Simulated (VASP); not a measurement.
These are PBE GGA, VASP's PBE PAW potentials (set 64) (plane waves; VASP 6.6.1) values and carry that method's errors.

The input files of a VASP run:

**POSCAR**
```
MgS(100) slab
1
    3.6929481051     0.0000000000     0.0000000000
    0.0000000000     3.6929481051    -0.0000000000
   -0.0000000000    -0.0000000000    25.5104786080
Mg S
4 4
Direct
  0.0000000000   0.5000000000   0.3464570000
  0.5000000000   0.0000000000   0.4488190000
  0.0000000000   0.5000000000   0.5511810000
  0.5000000000   0.0000000000   0.6535430000
  0.0000000000   0.5000000000   0.4488190000
  0.5000000000   0.0000000000   0.3464570000
  0.0000000000   0.5000000000   0.6535430000
  0.5000000000   0.0000000000   0.5511810000
```

### INCAR
```
# general
SYSTEM  =  MgS(100) slab
PREC    =  Normal
ENCUT   =  400
LREAL   =  .FALSE.
LASPH   =  .TRUE.

# electronic loop
EDIFF   =  1E-5
NELM    =  100
NELMIN  =  4
ALGO    =  Normal

# smearing
ISMEAR  =  0
SIGMA   =  0.05

# functional
GGA     =  PE

# ions
IBRION  =  2
NSW     =  50
ISIF    =  2
EDIFFG  =  -0.03

# output
LWAVE   =  .TRUE.
LCHARG  =  .FALSE.

# other
LDIPOL  =  .TRUE.
IDIPOL  =  3
DIPOL   =  0.5 0.5 0.5
```

File KPOINTS:
```
Regular mesh
0
Gamma
 6 6 1
```

POTCAR, in this order: Mg S (PBE.64 set). Program: vasp_std.

What VASP printed:

File OSZICAR:
```
...
DAV:   1     0.197529577646E+03    0.19753E+03   -0.92936E+03   420   0.914E+02
DAV:   2    -0.256144603103E+01   -0.20009E+03   -0.19244E+03   641   0.184E+02
DAV:   3    -0.342255876661E+02   -0.31664E+02   -0.31461E+02   518   0.813E+01
DAV:   4    -0.354153370120E+02   -0.11897E+01   -0.11876E+01   505   0.199E+01
DAV:   5    -0.354610218290E+02   -0.45685E-01   -0.45672E-01   543   0.385E+00    0.894E+00
DAV:   6    -0.334887894093E+02    0.19722E+01   -0.39510E+00   480   0.811E+00    0.682E+00
DAV:   7    -0.332027201320E+02    0.28607E+00   -0.11390E+00   500   0.460E+00    0.403E+00
DAV:   8    -0.331885519528E+02    0.14168E-01   -0.10812E-01   585   0.210E+00    0.820E-01
DAV:   9    -0.331901578962E+02   -0.16059E-02   -0.15300E-02   480   0.732E-01    0.396E-01
DAV:  10    -0.331901185801E+02    0.39316E-04   -0.92065E-04   576   0.165E-01    0.356E-01
DAV:  11    -0.331901782478E+02   -0.59668E-04   -0.11827E-03   510   0.156E-01    0.239E-01
DAV:  12    -0.331893523264E+02    0.82592E-03   -0.40994E-03   510   0.275E-01    0.175E-01
DAV:  13    -0.331894897580E+02   -0.13743E-03   -0.40887E-04   580   0.102E-01    0.160E-01
DAV:  14    -0.331899433811E+02   -0.45362E-03   -0.10506E-04   455   0.554E-02    0.106E-01
DAV:  15    -0.331903182426E+02   -0.37486E-03   -0.21349E-04   512   0.777E-02    0.155E-01
DAV:  16    -0.331904153320E+02   -0.97089E-04   -0.95071E-05   514   0.501E-02    0.106E-01
DAV:  17    -0.331905615343E+02   -0.14620E-03   -0.48940E-05   450   0.341E-02    0.331E-02
DAV:  18    -0.331906320986E+02   -0.70564E-04   -0.16367E-05   324   0.209E-02    0.475E-02
DAV:  19    -0.331906751568E+02   -0.43058E-04   -0.74530E-06   324   0.179E-02    0.170E-02
DAV:  20    -0.331907201711E+02   -0.45014E-04   -0.50590E-05   472   0.371E-02    0.420E-02
DAV:  21    -0.331907163015E+02    0.38695E-05   -0.12633E-05   328   0.225E-02
   1 F= -.33190716E+02 E0= -.33190716E+02  d E =-.331907E+02
       N       E                     dE             d eps       ncg     rms          rms(c)
DAV:   1    -0.332478176398E+02   -0.57097E-01   -0.16289E+00   425   0.609E+00    0.641E-01
DAV:   2    -0.332527593624E+02   -0.49417E-02   -0.81229E-02   508   0.169E+00    0.374E-01
DAV:   3    -0.332519783867E+02    0.78098E-03   -0.37777E-03   598   0.392E-01    0.290E-01
DAV:   4    -0.332514194777E+02    0.55891E-03   -0.85699E-04   503   0.186E-01    0.194E-01
DAV:   5    -0.332511816337E+02    0.23784E-03   -0.63301E-04   532   0.166E-01    0.872E-02
DAV:   6    -0.332511836651E+02   -0.20314E-05   -0.33705E-04   606   0.114E-01    0.296E-02
DAV:   7    -0.332512389468E+02   -0.55282E-04   -0.99086E-05   498   0.510E-02    0.189E-02
DAV:   8    -0.332512893633E+02   -0.50416E-04   -0.21000E-05   423   0.250E-02    0.109E-02
DAV:   9    -0.332513695035E+02   -0.80140E-04   -0.11051E-05   363   0.152E-02    0.314E-03
DAV:  10    -0.332514330768E+02   -0.63573E-04   -0.10594E-05   378   0.117E-02    0.413E-03
DAV:  11    -0.332514810957E+02   -0.48019E-04   -0.57208E-06   350   0.754E-03    0.261E-03
DAV:  12    -0.332514985257E+02   -0.17430E-04   -0.14860E-06   325   0.397E-03    0.155E-03
DAV:  13    -0.332515181458E+02   -0.19620E-04   -0.28108E-06   326   0.451E-03    0.180E-03
DAV:  14    -0.332515224489E+02   -0.43031E-05   -0.89310E-07   325   0.267E-03
   2 F= -.33251522E+02 E0= -.33251522E+02  d E =-.608061E-01
       N       E                     dE             d eps       ncg     rms          rms(c)
DAV:   1    -0.332884381366E+02   -0.36920E-01   -0.57732E+00   420   0.115E+01    0.124E+00
DAV:   2    -0.333057883184E+02   -0.17350E-01   -0.28807E-01   500   0.316E+00    0.715E-01
DAV:   3    -0.333030336657E+02    0.27547E-02   -0.13634E-02   569   0.728E-01    0.554E-01
DAV:   4    -0.333012282987E+02    0.18054E-02   -0.28032E-03   521   0.326E-01    0.384E-01
DAV:   5    -0.333002503597E+02    0.97794E-03   -0.37117E-03   503   0.384E-01    0.133E-01
DAV:   6    -0.333004465904E+02   -0.19623E-03   -0.14321E-03   553   0.200E-01    0.646E-02
DAV:   7    -0.333004808059E+02   -0.34215E-04   -0.69136E-05   495   0.421E-02    0.453E-02
DAV:   8    -0.333006603094E+02   -0.17950E-03   -0.14281E-04   470   0.628E-02    0.382E-02
DAV:   9    -0.333007449021E+02   -0.84593E-04   -0.28147E-05   460   0.265E-02    0.198E-02
DAV:  10    -0.333008700541E+02   -0.12515E-03   -0.17951E-05   375   0.175E-02    0.125E-02
DAV:  11    -0.333010017930E+02   -0.13174E-03   -0.23998E-05   411   0.165E-02    0.484E-03
DAV:  12    -0.333010846453E+02   -0.82852E-04   -0.16783E-05   382   0.131E-02    0.617E-03
DAV:  13    -0.333011126939E+02   -0.28049E-04   -0.45898E-06   331   0.717E-03    0.574E-03
DAV:  14    -0.333011187472E+02   -0.60534E-05   -0.11945E-06   305   0.401E-03
   3 F= -.33301119E+02 E0= -.33301119E+02  d E =-.110402E+00
       N       E                     dE             d eps       ncg     rms          rms(c)
DAV:   1    -0.333012387536E+02   -0.12606E-03   -0.23860E-02   430   0.718E-01    0.794E-02
DAV:   2    -0.333013117739E+02   -0.73020E-04   -0.11917E-03   500   0.200E-01    0.442E-02
DAV:   3    -0.333013012084E+02    0.10565E-04   -0.57148E-05   545   0.460E-02    0.343E-02
DAV:   4    -0.333012928052E+02    0.84033E-05   -0.10579E-05   343   0.212E-02
   4 F= -.33301293E+02 E0= -.33301293E+02  d E =-.110577E+00
       N       E                     dE             d eps       ncg     rms          rms(c)
DAV:   1    -0.333159712177E+02   -0.14670E-01   -0.70728E-01   420   0.421E+00    0.397E-01
DAV:   2    -0.333189009174E+02   -0.29297E-02   -0.37309E-02   485   0.110E+00    0.263E-01
DAV:   3    -0.333188003009E+02    0.10062E-03   -0.78083E-04   566   0.181E-01    0.208E-01
DAV:   4    -0.333187106216E+02    0.89679E-04   -0.23506E-04   490   0.881E-02    0.137E-01
DAV:   5    -0.333187068803E+02    0.37413E-05   -0.20188E-04   534   0.811E-02    0.390E-02
DAV:   6    -0.333187136288E+02   -0.67486E-05   -0.62422E-05   480   0.426E-02
   5 F= -.33318714E+02 E0= -.33318714E+02  d E =-.174208E-01
       N       E                     dE             d eps       ncg     rms          rms(c)
DAV:   1    -0.333216348720E+02   -0.29280E-02   -0.20413E+00   425   0.715E+00    0.695E-01
DAV:   2    -0.333301980340E+02   -0.85632E-02   -0.10901E-01   485   0.188E+00    0.446E-01
DAV:   3    -0.333299028615E+02    0.29517E-03   -0.23524E-03   556   0.313E-01    0.353E-01
DAV:   4    -0.333296537394E+02    0.24912E-03   -0.63890E-04   500   0.146E-01    0.233E-01
DAV:   5    -0.333296373278E+02    0.16412E-04   -0.56701E-04   516   0.138E-01    0.693E-02
DAV:   6    -0.333296554455E+02   -0.18118E-04   -0.18163E-04   503   0.722E-02    0.228E-02
DAV:   7    -0.333296598258E+02   -0.43803E-05   -0.13149E-05   330   0.225E-02
   6 F= -.33329660E+02 E0= -.33329660E+02  d E =-.283670E-01
       N       E                     dE             d eps       ncg     rms          rms(c)
DAV:   1    -0.333325069355E+02   -0.28515E-02   -0.19382E-01   420   0.212E+00    0.343E-01
DAV:   2    -0.333333861687E+02   -0.87923E-03   -0.10785E-02   500   0.630E-01    0.895E-02
DAV:   3    -0.333333142713E+02    0.71897E-04   -0.26334E-04   542   0.105E-01    0.508E-02
DAV:   4    -0.333333049877E+02    0.92836E-05   -0.25120E-04   470   0.822E-02    0.265E-02
DAV:   5    -0.333333098454E+02   -0.48577E-05   -0.40045E-05   495   0.379E-02
   7 F= -.33333310E+02 E0= -.33333310E+02  d E =-.365002E-02
       N       E                     dE             d eps       ncg     rms          rms(c)
DAV:   1    -0.333335500221E+02   -0.24503E-03   -0.43937E-02   420   0.101E+00    0.168E-01
DAV:   2    -0.333337692216E+02   -0.21920E-03   -0.25158E-03   505   0.302E-01    0.397E-02
DAV:   3    -0.333337562788E+02    0.12943E-04   -0.55023E-05   500   0.490E-02    0.226E-02
DAV:   4    -0.333337565391E+02   -0.26026E-06   -0.53263E-05   475   0.379E-02
   8 F= -.33333757E+02 E0= -.33333757E+02  d E =-.409671E-02
```

OUTCAR:
```
------------------------ aborting loop because EDIFF is reached ----------------------------------------
  FORCE on cell =-STRESS in cart. coord.  units (eV):
  Direction    XX          YY          ZZ          XY          YZ          ZX
  --------------------------------------------------------------------------------------
  Total       -2.7233657     -2.7233657     -0.1651756      0.0000000      0.0000000     -0.0000000
  in kB      -12.5415591    -12.5415591     -0.7606617      0.0000000      0.0000000     -0.0000000
  external PRESSURE =      -8.6145933 kB  Pullay stress =       0.0000000 kB
  volume of cell :      347.91
      direct lattice vectors                 reciprocal lattice vectors
     3.692948105  0.000000000  0.000000000     0.270786367  0.000000000  0.000000000
     0.000000000  3.692948105  0.000000000     0.000000000  0.270786367  0.000000000
     0.000000000  0.000000000 25.510478608     0.000000000  0.000000000  0.039199578
 POSITION                                       TOTAL-FORCE (eV/Angst)
 -----------------------------------------------------------------------------------
      0.00000      1.84647      8.97197         0.000000      0.000000     -0.000973
      1.84647      0.00000     11.36575        -0.000000      0.000000      0.009267
      0.00000      1.84647     14.14472        -0.000000      0.000000     -0.009267
      1.84647      0.00000     16.53851         0.000000      0.000000      0.000973
      0.00000      1.84647     11.48646        -0.000000      0.000000     -0.008518
      1.84647      0.00000      8.74684        -0.000000      0.000000      0.016987
      0.00000      1.84647     16.76364        -0.000000     -0.000000     -0.016987
      1.84647      0.00000     14.02402        -0.000000      0.000000      0.008518
 -----------------------------------------------------------------------------------
    total drift:                               -0.000000     -0.000000     -0.000000
  FREE ENERGIE OF THE ION-ELECTRON SYSTEM (eV)
  ---------------------------------------------------
  free  energy   TOTEN  =       -33.3337565391 eV

  energy  without entropy=      -33.3337565391  energy(sigma->0) =      -33.33375654

 reached required accuracy - stopping structural energy minimisation
```
(Selected blocks of OUTCAR.)

**CONTCAR**
```
MgS(100) slab
   1.00000000000000
     3.6929481051000002    0.0000000000000000    0.0000000000000000
     0.0000000000000000    3.6929481051000002    0.0000000000000000
     0.0000000000000000    0.0000000000000000   25.5104786079999997
  Mg              S
     4     4
Direct
     0.0000000000000000    0.5000000000000000    0.3516973011721927
     0.5000000000000000    0.0000000000000000    0.4455327602917284
     0.0000000000000000    0.5000000000000000    0.5544672397082717
     0.5000000000000000    0.0000000000000000    0.6483026988278073
     0.0000000000000000    0.5000000000000000    0.4502644664332621
     0.5000000000000000    0.0000000000000000    0.3428724772445395
     0.0000000000000000    0.5000000000000000    0.6571275227554606
     0.5000000000000000    0.0000000000000000    0.5497355335667380
```

OUTCAR:
```
 val. band max:       -1.8656257739   @ k =   0.0000   0.0000   0.0000

 cond. band min:       1.0325595419   @ k =   0.5000   0.5000   0.0000


 Fermi energy:        -1.6407112178

 k-point     1 :       0.0000    0.0000    0.0000
  band No.  band energies     occupation
      1     -14.1554      2.00000
      2     -13.6078      2.00000
      3     -13.0747      2.00000
      4     -12.7817      2.00000
      5      -5.4964      2.00000
      6      -4.4408      2.00000
      7      -3.2125      2.00000
      8      -3.2125      2.00000
      9      -3.1841      2.00000
     10      -2.7051      2.00000
     11      -2.7051      2.00000
     12      -2.2534      2.00000
     13      -2.2109      2.00000
     14      -2.2109      2.00000
     15      -1.8656      2.00000
     16      -1.8656      2.00000
     17       1.3507      0.00000
     18       1.3951      0.00000
     19       2.0551      0.00000
     20       2.7762      0.00000
     21       2.9386      0.00000

 k-point     2 :       0.1667    0.0000    0.0000
  band No.  band energies     occupation
      1     -13.9911      2.00000
      2     -13.4720      2.00000
      3     -12.9734      2.00000
      4     -12.7350      2.00000
      5      -5.4105      2.00000
      6      -4.8153      2.00000
      7      -4.0023      2.00000
      8      -3.8677      2.00000
      9      -3.1022      2.00000
     10      -3.0881      2.00000
     11      -3.0782      2.00000
     12      -2.6027      2.00000
     13      -2.3569      2.00000
     14      -2.1491      2.00000
     15      -2.0241      2.00000
     16      -1.8662      2.00000
     17       1.9953      0.00000
     18       2.1649      0.00000
     19       2.4218      0.00000
     20       3.1792      0.00000
     21       3.6757      0.00000

 k-point     3 :       0.3333    0.0000    0.0000
  band No.  band energies     occupation
      1     -13.5666      2.00000
      2     -13.1672      2.00000
      3     -12.7705      2.00000
...
```

The cell is a thin slab with vacuum, built from MgS (rock salt): (100) face.
